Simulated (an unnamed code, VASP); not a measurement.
# Cu in two plane-wave programs, part 2 of 3

Wanted: the spread between two codes on one cell, functional and k mesh. The cell is taken from a series of runs on this material, whose earlier steps may have relaxed, scaled, displaced or heated it; both programs get it as it stands.

VASP 6.6.1 and the unnamed code.

So far: Set-up; VASP: zone-centre phonons, PBEsol.

**2. VASP: zone-centre phonons, PBEsol (continued)**

Level of this step: PBEsol; plane waves and PAW (Cu) (VASP).

From OUTCAR (step 2):

```text
ion  position               nearest neighbor table
   1  1.000  0.000  0.162-   2 2.51   2 2.51   2 2.51
   2  0.333  0.667  0.213-   1 2.51   1 2.51   1 2.51   3 2.51   3 2.51   3 2.51
   3  0.667  0.333  0.264-   2 2.51   4 2.51   2 2.51   4 2.51   2 2.51   4 2.51
   4  1.000  0.000  0.315-   5 2.51   5 2.51   5 2.51   3 2.51   3 2.51   3 2.51
   5  0.333  0.667  0.365-   4 2.51   4 2.51   4 2.51

  LATTYP: Found a hexagonal cell.
 ALAT       =     2.4911306934
 C/A-ratio  =    16.2471924463

 Subroutine GETGRP returns: Found 12 space group operations
 (whereof  6 operations were pure point group operations)

The static configuration has the point symmetry C_3v.
 The point group associated with its full space group is D_3d.

 Found     37 irreducible k-points:

   k-points           NKPTS =     37   k-points in BZ     NKDIM =     37   number of bands    NBANDS=     34

   dimension x,y,z NGX =    20 NGY =   20 NGZ =  324
   dimension x,y,z NGXF=    40 NGYF=   40 NGZF=  648

   ENCUT  =  600.0 eV  44.10 Ry    6.64 a.u.   4.98  4.98 80.84*2*pi/ulx,y,z

   NELECT =      55.0000    total number of electrons

 k-points in reciprocal lattice and weights: Automatic mesh
   0.00000000  0.00000000  0.00000000       0.003
   0.05555556 -0.00000000  0.00000000       0.019
   0.11111111 -0.00000000  0.00000000       0.019
   0.16666667  0.00000000  0.00000000       0.019
   0.22222222  0.00000000  0.00000000       0.019
   0.27777778 -0.00000000  0.00000000       0.019
   0.33333333  0.00000000  0.00000000       0.019
   0.38888889 -0.00000000  0.00000000       0.019
   0.44444444  0.00000000  0.00000000       0.019
[...]
0.33333333  0.27777778  0.00000000       0.037
   0.33333333  0.33333333  0.00000000       0.006

 average (electrostatic) potential at core
       1 -72.4588       2 -72.7178       3 -72.6862       4 -72.7179       5 -72.4589

  Total        0.3099519      0.3099519      0.2108013      0.0000000     -0.0000000      0.0000000
  in kB        2.2830029      2.2830029      1.5526926      0.0000000     -0.0000000      0.0000000
[...]
POSITION                                       TOTAL-FORCE (eV/Angst)
 -----------------------------------------------------------------------------------
      2.49113      0.00000      6.54535         0.000000     -0.000000     -0.026932
     -0.00000      1.43825      8.60592         0.000000      0.000000      0.000921
      1.24557      0.71913     10.66847        -0.000000     -0.000000      0.000000
      2.49113      0.00000     12.73102        -0.000000     -0.000000     -0.000921
     -0.00000      1.43825     14.79159        -0.000000      0.000000      0.026932
 -----------------------------------------------------------------------------------
    total drift:                               -0.000002      0.000001     -0.001180

 Eigenvectors and eigenvalues of the dynamical matrix
 ----------------------------------------------------

   1 f  =    7.684721 THz    48.284526 2PiTHz  256.334700 cm-1    31.781438 meV
             X         Y         Z           dx          dy          dz
      2.491131  0.000000  6.545347    -0.000000   -0.000000    0.179088
     -0.000000  1.438255  8.605925    -0.000000    0.000000   -0.505037
      1.245565  0.719127 10.668470     0.000000   -0.000000    0.652480
      2.491131  0.000000 12.731015    -0.000000    0.000000   -0.505037
     -0.000000  1.438255 14.791593     0.000000    0.000000    0.179088

   2 f  =    6.538674 THz    41.083702 2PiTHz  218.106698 cm-1    27.041772 meV
             X         Y         Z           dx          dy          dz
      2.491131  0.000000  6.545347     0.000000   -0.000000    0.361931
     -0.000000  1.438255  8.605925     0.000000   -0.000000   -0.607458
      1.245565  0.719127 10.668470    -0.000000   -0.000000   -0.000000
      2.491131  0.000000 12.731015     0.000000    0.000000    0.607458
     -0.000000  1.438255 14.791593     0.000000    0.000000   -0.361931

   3 f  =    4.825160 THz    30.317372 2PiTHz  160.950002 cm-1    19.955248 meV
             X         Y         Z           dx          dy          dz
      2.491131  0.000000  6.545347     0.000000   -0.000000    0.518329
     -0.000000  1.438255  8.605925     0.000000    0.000000   -0.211035
      1.245565  0.719127 10.668470    -0.000000   -0.000000   -0.611227
      2.491131  0.000000 12.731015     0.000000    0.000000   -0.211035
     -0.000000  1.438255 14.791593    -0.000000    0.000000    0.518329

   4 f  =    3.477959 THz    21.852661 2PiTHz  116.012228 cm-1    14.383677 meV
             X         Y         Z           dx          dy          dz
      2.491131  0.000000  6.545347     0.195891    0.000001    0.000000
     -0.000000  1.438255  8.605925    -0.510697   -0.000003   -0.000000
      1.245565  0.719127 10.668470     0.633742    0.000003   -0.000000
      2.491131  0.000000 12.731015    -0.510697   -0.000003    0.000000
     -0.000000  1.438255 14.791593     0.195891    0.000001    0.000000

   5 f  =    3.477959 THz    21.852661 2PiTHz  116.012228 cm-1    14.383677 meV
             X         Y         Z           dx          dy          dz
      2.491131  0.000000  6.545347     0.000001   -0.195891    0.000000
     -0.000000  1.438255  8.605925    -0.000003    0.510697    0.000000
      1.245565  0.719127 10.668470     0.000003   -0.633742    0.000000
      2.491131  0.000000 12.731015    -0.000003    0.510697   -0.000000
     -0.000000  1.438255 14.791593     0.000001   -0.195891   -0.000000

   6 f  =    2.928146 THz    18.398087 2PiTHz   97.672451 cm-1    12.109835 meV
             X         Y         Z           dx          dy          dz
      2.491131  0.000000  6.545347     0.375271   -0.000001    0.000000
     -0.000000  1.438255  8.605925    -0.599309    0.000002    0.000000
      1.245565  0.719127 10.668470    -0.000000   -0.000000    0.000000
      2.491131  0.000000 12.731015     0.599309   -0.000002   -0.000000
     -0.000000  1.438255 14.791593    -0.375271    0.000001   -0.000000

   7 f  =    2.928146 THz    18.398087 2PiTHz   97.672451 cm-1    12.109835 meV
             X         Y         Z           dx          dy          dz
      2.491131  0.000000  6.545347     0.000001    0.375271    0.000000
     -0.000000  1.438255  8.605925    -0.000002   -0.599309    0.000000
      1.245565  0.719127 10.668470    -0.000000   -0.000000    0.000000
      2.491131  0.000000 12.731015     0.000002    0.599309   -0.000000
     -0.000000  1.438255 14.791593    -0.000001   -0.375271   -0.000000

   8 f  =    2.707298 THz    17.010457 2PiTHz   90.305749 cm-1    11.196481 meV
             X         Y         Z           dx          dy          dz
      2.491131  0.000000  6.545347     0.000000    0.000000   -0.607458
     -0.000000  1.438255  8.605925    -0.000000   -0.000000   -0.361931
      1.245565  0.719127 10.668470    -0.000000   -0.000000    0.000000
      2.491131  0.000000 12.731015     0.000000    0.000000    0.361931
     -0.000000  1.438255 14.791593     0.000000    0.000000    0.607458

   9 f  =    2.109609 THz    13.255065 2PiTHz   70.368987 cm-1     8.724639 meV
             X         Y         Z           dx          dy          dz
      2.491131  0.000000  6.545347     0.519498   -0.000002    0.000000
     -0.000000  1.438255  8.605925    -0.187996    0.000001    0.000000
      1.245565  0.719127 10.668470    -0.624146    0.000002    0.000000
      2.491131  0.000000 12.731015    -0.187996    0.000001    0.000000
     -0.000000  1.438255 14.791593     0.519498   -0.000002    0.000000

  10 f  =    2.109609 THz    13.255065 2PiTHz   70.368987 cm-1     8.724639 meV
             X         Y         Z           dx          dy          dz
      2.491131  0.000000  6.545347     0.000002    0.519498    0.000000
     -0.000000  1.438255  8.605925    -0.000001   -0.187996   -0.000000
      1.245565  0.719127 10.668470    -0.000002   -0.624146   -0.000000
      2.491131  0.000000 12.731015    -0.000001   -0.187996   -0.000000
     -0.000000  1.438255 14.791593     0.000002    0.519498   -0.000000

  11 f  =    1.226317 THz     7.705177 2PiTHz   40.905535 cm-1     5.071638 meV
             X         Y         Z           dx          dy          dz
      2.491131  0.000000  6.545347    -0.599309   -0.000001    0.000000
     -0.000000  1.438255  8.605925    -0.375271   -0.000001    0.000000
      1.245565  0.719127 10.668470    -0.000000    0.000000   -0.000000
      2.491131  0.000000 12.731015     0.375271    0.000001    0.000000
     -0.000000  1.438255 14.791593     0.599309    0.000001    0.000000

  12 f  =    1.226317 THz     7.705177 2PiTHz   40.905535 cm-1     5.071638 meV
             X         Y         Z           dx          dy          dz
      2.491131  0.000000  6.545347     0.000001   -0.599309   -0.000000
     -0.000000  1.438255  8.605925     0.000001   -0.375271   -0.000000
      1.245565  0.719127 10.668470     0.000000    0.000000   -0.000000
      2.491131  0.000000 12.731015    -0.000001    0.375271   -0.000000
     -0.000000  1.438255 14.791593    -0.000001    0.599309   -0.000000

  13 f/i=    0.007526 THz     0.047290 2PiTHz    0.251054 cm-1     0.031127 meV
             X         Y         Z           dx          dy          dz
      2.491131  0.000000  6.545347    -0.000000    0.000000   -0.446388
     -0.000000  1.438255  8.605925    -0.000000    0.000000   -0.447663
      1.245565  0.719127 10.668470    -0.000000    0.000000   -0.447963
      2.491131  0.000000 12.731015    -0.000000    0.000000   -0.447663
     -0.000000  1.438255 14.791593    -0.000000    0.000000   -0.446388

  14 f/i=    0.037226 THz     0.233895 2PiTHz    1.241712 cm-1     0.153953 meV
             X         Y         Z           dx          dy          dz
      2.491131  0.000000  6.545347    -0.003097    0.437880    0.000000
     -0.000000  1.438255  8.605925    -0.003193    0.451482    0.000000
      1.245565  0.719127 10.668470    -0.003231    0.456948    0.000000
      2.491131  0.000000 12.731015    -0.003193    0.451482    0.000000
     -0.000000  1.438255 14.791593    -0.003097    0.437880    0.000000

  15 f/i=    0.037226 THz     0.233895 2PiTHz    1.241712 cm-1     0.153953 meV
             X         Y         Z           dx          dy          dz
      2.491131  0.000000  6.545347    -0.437880   -0.003097    0.000000
     -0.000000  1.438255  8.605925    -0.451482   -0.003193    0.000000
      1.245565  0.719127 10.668470    -0.456948   -0.003231    0.000000
      2.491131  0.000000 12.731015    -0.451482   -0.003193    0.000000
     -0.000000  1.438255 14.791593    -0.437880   -0.003097    0.000000

 ELASTIC MODULI CONTR FROM IONIC RELAXATION (kBar)
 Direction    XX          YY          ZZ          XY          YZ          ZX
 --------------------------------------------------------------------------------
 XX        -109.4946    -27.7987   -187.7752     -0.0000     62.2971      0.0000
 YY         -27.7987   -109.4946   -187.7752      0.0000    -62.2971     -0.0000
 ZZ        -187.7752   -187.7752   -521.1027      0.0000      0.0000     -0.0000
 XY          -0.0000      0.0000      0.0000    -40.8479      0.0000     33.6302
 YZ          62.2971    -62.2971      0.0000      0.0000    -95.1380     -0.0000
 ZX           0.0000     -0.0000     -0.0000     33.6302     -0.0000    -27.8005
 --------------------------------------------------------------------------------
```

(Part 2 of 3 ends here.)

[Lines on the potential files, build, host, timing and source positions are cut from VASP's logs without a mark.]

[Logs are printed without paths, hosts, clocks, repeated set-up lines and the standing remarks that a program may print on its own settings, such as how far it seeks lower states.]

[Hosts, paths, dates, database ids (printed as entryN), source tags and the programs' standing remarks are cut or masked in the printed files.]

[VASP runs that did not converge can be left out without a line of their own.]
